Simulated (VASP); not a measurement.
# Sr8ZrTi7O24 (P1) in VASP: notebook, part 2 of 2

VASP 6.6.1. The steps go on from the part before.

**3. Single point, r2SCAN**

POSCAR reads:

```
Sr8ZrTi7O24
1.0
    7.8434680000      0.0000000000      0.0000000000
    0.0000000000      7.8434680000      0.0000000000
    0.0000000000      0.0000000000      7.8434680000
Sr Ti Zr O
8 7 1 24
Direct
    0.9982060000      0.0020660000      0.0125770000
    0.0026400000      0.0027260000      0.5030030000
    0.9968680000      0.5078220000      0.0103940000
    0.0023320000      0.5122080000      0.4986430000
    0.5099570000      0.9966230000      0.0084460000
    0.5124390000      0.9983700000      0.5024500000
    0.5060300000      0.5059920000      0.0068280000
    0.5081400000      0.5101100000      0.4972110000
    0.2586320000      0.2576460000      0.2506130000
    0.2551360000      0.7590190000      0.2566590000
    0.2577420000      0.7501410000      0.7588930000
    0.7563340000      0.2552050000      0.2593310000
    0.7500350000      0.2586380000      0.7581130000
    0.7547840000      0.7547200000      0.2550770000
    0.7590010000      0.7562410000      0.7555370000
    0.2495840000      0.2494690000      0.7499120000
    0.2163760000      0.2725700000      0.0064720000
    0.2712940000      0.2130050000      0.4883540000
    0.2562030000      0.7193570000      0.9971040000
    0.2387140000      0.7731940000      0.4946040000
    0.7728320000      0.2409630000      0.9970130000
    0.7183420000      0.2549760000      0.4950150000
    0.7400010000      0.7545790000      0.9986700000
    0.7544630000      0.7389570000      0.4972240000
    0.9943290000      0.2392490000      0.2732350000
    0.9879210000      0.2721830000      0.7143090000
    0.9968510000      0.7541200000      0.2394830000
    0.9944540000      0.7175010000      0.7553920000
    0.4968370000      0.2557000000      0.2202990000
    0.5060610000      0.2152650000      0.7724880000
    0.4982530000      0.7403700000      0.2550140000
    0.4964670000      0.7734880000      0.7413520000
    0.2546820000      0.9945400000      0.2181760000
    0.2128960000      0.9878550000      0.7721860000
    0.2414720000      0.4965150000      0.2736360000
    0.2726240000      0.5060460000      0.7160310000
    0.7395140000      0.9967960000      0.2550010000
    0.7734180000      0.9941380000      0.7392750000
    0.7542630000      0.4982490000      0.2403490000
    0.7188450000      0.4966840000      0.7566230000
```

INCAR.step1 reads:

```
SYSTEM = Sr8ZrTi7O24
PREC     = Accurate       ! precision mode
ENCUT    = 770            ! plane-wave cutoff, eV
ISMEAR   = -1             ! smearing method
SIGMA    = 0.05           ! smearing width, eV
LREAL    = Auto         
LASPH    = .True.         ! aspherical terms in the spheres
NELM     = 120            ! most SCF steps
ISYM     = -1           
NBANDS   = 186            ! bands
GGA      = PE             ! functional
ALGO     = Normal         ! electronic algorithm
EDIFF    = 1E-5           ! SCF threshold, eV
LWAVE    = .True.         ! write WAVECAR
LCHARG   = .False.        ! write CHGCAR
GGA_COMPAT= .False.
```

INCAR.step2 reads:

```
SYSTEM = Sr8ZrTi7O24
PREC     = Accurate       ! precision mode
ENCUT    = 770            ! plane-wave cutoff, eV
EDIFF    = 1E-6           ! SCF threshold, eV
ISMEAR   = -1             ! smearing method
SIGMA    = 0.05           ! smearing width, eV
LREAL    = Auto         
LASPH    = .True.         ! aspherical terms in the spheres
NELM     = 120            ! most SCF steps
ALGO     = Normal         ! electronic algorithm
ISIF     = 2              ! what is computed and relaxed
LWAVE    = .False.        ! write WAVECAR
LCHARG   = .False.        ! write CHGCAR
METAGGA  = R2SCAN         ! meta-GGA
LMIXTAU  = .True.       
ISYM     = -1           
NBANDS   = 186            ! bands
ISTART   = 1            
GGA_COMPAT= .False.
```

KPOINTS reads:

```
explicit points
1
Reciprocal
  0.25000000   0.25000000   0.25000000 1
```

Potentials or basis: VASP PAW PBE potentials, release 64 (Sr_sv, Ti_sv, Zr_sv, O).

Started as:

```bash
cat potpaw_PBE.64/Sr_sv/POTCAR potpaw_PBE.64/Ti_sv/POTCAR potpaw_PBE.64/Zr_sv/POTCAR potpaw_PBE.64/O/POTCAR > POTCAR
cp INCAR.step1 INCAR
mpirun -np 1 vasp_std > vasp.out
cp INCAR.step2 INCAR
mpirun -np 1 vasp_std > vasp.out
```

OUTCAR:

```text
SYSTEM = Sr8ZrTi7O24
   PREC = Accurate
   ENCUT = 770
   EDIFF = 1E-6
   ISMEAR = -1
   LREAL = Auto
   LASPH = .True.
   NELM = 120
   ISIF = 2
   METAGGA = R2SCAN
   ISYM = -1
   ISTART = 1

 ion  position               nearest neighbor table
   1  0.998  0.002  0.013-  34 2.53  21 2.58  33 2.58  27 2.64  17 2.73  25 2.76  38 2.78  37 2.78
                            23 2.81  19 3.00  28 3.01  26 3.16  14 3.32  12 3.36  15 3.36  10 3.37
   2  0.003  0.003  0.503-  38 2.58  20 2.58  25 2.59  18 2.68  34 2.68  26 2.69  37 2.84  24 2.84
                            27 2.84  22 2.98  33 2.98  28 2.99  16 3.35  12 3.36  10 3.36  15 3.36
   3  0.997  0.508  0.010-  17 2.52  28 2.59  39 2.62  19 2.63  27 2.64  21 2.73  23 2.80  35 2.82
                            25 2.95  40 2.95  26 2.97  36 3.16  14 3.32  15 3.36  12 3.36  13 3.39
   4  0.002  0.512  0.499-  26 2.53  35 2.58  28 2.58  24 2.63  36 2.72  20 2.76  25 2.78  27 2.78
                            39 2.81  22 3.01  40 3.01  18 3.16  14 3.32  10 3.36  12 3.36  15 3.37
   5  0.510  0.997  0.008-  30 2.52  33 2.59  23 2.62  29 2.63  37 2.64  32 2.73  31 2.79  21 2.82
                            19 2.95  38 2.95  34 2.98  17 3.16  14 3.32  10 3.36  15 3.36  11 3.39
   6  0.512  0.998  0.502-  18 2.53  32 2.58  22 2.58  37 2.63  30 2.72  38 2.76  20 2.78  24 2.78
[... 238 lines left out ...]
      5     -54.6640      2.00000
      6     -54.6637      2.00000
[... 164 lines left out ...]
    171       7.8397      0.00000
    172       7.8852      0.00000
 [bands above 172 left out]

------------------------ aborting loop because EDIFF is reached ----------------------------------------

  FORCE on cell =-STRESS in cart. coord.  units (eV):
  Direction    XX          YY          ZZ          XY          YZ          ZX
  --------------------------------------------------------------------------------------
  -------------------------------------------------------------------------------------
  Total       10.1871675     10.0626298     10.1956571     -1.7387242     -1.7423198     -1.7686341
  in kB       33.8251429     33.4116320     33.8533317     -5.7732040     -5.7851425     -5.8725156
  external PRESSURE =      33.6967022 kB  Pullay stress =       0.0000000 kB

 VOLUME and BASIS-vectors are now :
 -----------------------------------------------------------------------------
  energy-cutoff  :      770.00
  volume of cell :      482.53
      direct lattice vectors                 reciprocal lattice vectors
     7.843468000  0.000000000  0.000000000     0.127494624  0.000000000  0.000000000
     0.000000000  7.843468000  0.000000000     0.000000000  0.127494624  0.000000000
     0.000000000  0.000000000  7.843468000     0.000000000  0.000000000  0.127494624

 POSITION                                       TOTAL-FORCE (eV/Angst)
 -----------------------------------------------------------------------------------
      7.82940      0.01620      0.09865        -0.028353     -0.018964     -0.039265
      0.02071      0.02138      3.94529        -0.034725     -0.030951     -0.037115
      7.81890      3.98309      0.08153        -0.019575     -0.042974     -0.036730
      0.01829      4.01749      3.91109        -0.024650     -0.036607     -0.026713
      3.99983      7.81698      0.06625        -0.035580     -0.013609     -0.039907
      4.01930      7.83068      3.94095        -0.042281     -0.023691     -0.022742
[... 32 lines left out ...]
      5.91604      3.90800      1.88517         0.013591      0.039988      0.044202
      5.63824      3.89573      5.93455         0.045085      0.059578      0.007875
 -----------------------------------------------------------------------------------
    total drift:                                0.002692     -0.006412      0.010902

  FREE ENERGIE OF THE ION-ELECTRON SYSTEM (eV)
  ---------------------------------------------------
  free  energy   TOTEN  =      -517.0358303843 eV

  energy  without entropy=     -517.0358303842  energy(sigma->0) =     -517.03583038
```

OSZICAR.step1:

```text
N       E                     dE             d eps       ncg     rms          rms(c)
DAV:   1     0.522334767868E+04    0.52233E+04   -0.19983E+05   372   0.250E+03
DAV:   2     0.698558099406E+03   -0.45248E+04   -0.43224E+04   372   0.672E+02
DAV:   3    -0.311203607097E+03   -0.10098E+04   -0.96338E+03   452   0.267E+02
DAV:   4    -0.394749956479E+03   -0.83546E+02   -0.83210E+02   496   0.828E+01
DAV:   5    -0.400908229100E+03   -0.61583E+01   -0.61552E+01   632   0.176E+01    0.808E+01
DAV:   6    -0.319976697083E+03    0.80932E+02   -0.48603E+02   544   0.773E+01    0.511E+01
DAV:   7    -0.322479949316E+03   -0.25033E+01   -0.85891E+01   512   0.264E+01    0.317E+01
DAV:   8    -0.323461125743E+03   -0.98118E+00   -0.20071E+01   552   0.182E+01    0.109E+01
DAV:   9    -0.321967379494E+03    0.14937E+01   -0.74575E+00   552   0.111E+01    0.255E+00
DAV:  10    -0.322037469310E+03   -0.70090E-01   -0.89237E-01   520   0.272E+00    0.171E+00
DAV:  11    -0.322005038379E+03    0.32431E-01   -0.19483E-01   512   0.186E+00    0.529E-01
DAV:  12    -0.322007440971E+03   -0.24026E-02   -0.36029E-02   552   0.541E-01    0.335E-01
DAV:  13    -0.322007349293E+03    0.91678E-04   -0.54182E-03   528   0.351E-01    0.195E-01
DAV:  14    -0.322007617054E+03   -0.26776E-03   -0.22504E-03   536   0.167E-01    0.911E-02
DAV:  15    -0.322007586309E+03    0.30745E-04   -0.78821E-04   544   0.122E-01    0.630E-02
DAV:  16    -0.322007566167E+03    0.20141E-04   -0.31576E-04   520   0.619E-02    0.247E-02
DAV:  17    -0.322007561974E+03    0.41933E-05   -0.45049E-05   360   0.270E-02
   1 F= -.32200756E+03 E0= -.32200756E+03  d E =-.278286E-10
```

It took 18 min on 1 thread of Intel Xeon 6975P-C (Granite Rapids), shared host; peak memory 0.92 GiB.

Results:

| Item | Value |
| --- | --- |
| Free energy | -517.0358 eV |
| Pressure | 3.4 GPa |
| Largest force | 0.145 eV/Å |
| Band gap on the k mesh | 3.42 eV |

Forces on the atoms (eV/Å):
```
Sr  -0.028 -0.019 -0.039
Sr  -0.035 -0.031 -0.037
Sr  -0.020 -0.043 -0.037
Sr  -0.025 -0.037 -0.027
Sr  -0.036 -0.014 -0.040
Sr  -0.042 -0.024 -0.023
Sr  -0.040 -0.038 -0.043
Sr  -0.040 -0.037 -0.020
Ti  -0.102 -0.099 -0.031
Ti  -0.052 -0.104 -0.086
Ti  -0.101 -0.027 -0.095
Ti  -0.084 -0.056 -0.103
Ti  -0.022 -0.101 -0.099
Ti  -0.052 -0.053 -0.048
Ti  -0.102 -0.086 -0.053
Zr   0.003  0.009  0.005
O    0.061 -0.012  0.016
O    0.004  0.076  0.028
O    0.004  0.037  0.058
O    0.052 -0.013  0.064
O   -0.018  0.041  0.060
O    0.045  0.025  0.057
O    0.046  0.004  0.043
O    0.014  0.051  0.039
O    0.060  0.051 -0.016
O    0.017 -0.019  0.064
O    0.041  0.026  0.044
O    0.060  0.047  0.021
O    0.052  0.008  0.038
O    0.012  0.067  0.002
O    0.046  0.042  0.009
O    0.065 -0.025  0.041
O    0.027  0.056  0.048
O    0.073  0.020 -0.001
O    0.036  0.062 -0.022
O   -0.010  0.016  0.063
O    0.051  0.034  0.017
O   -0.018  0.067  0.051
O    0.014  0.040  0.044
O    0.045  0.060  0.008
```

Caveat: the cell stands under pressure; the PAW data sets were made with another functional, which shifts forces and pressure a little; a shifted mesh leaves out Γ, where band edges can lie.
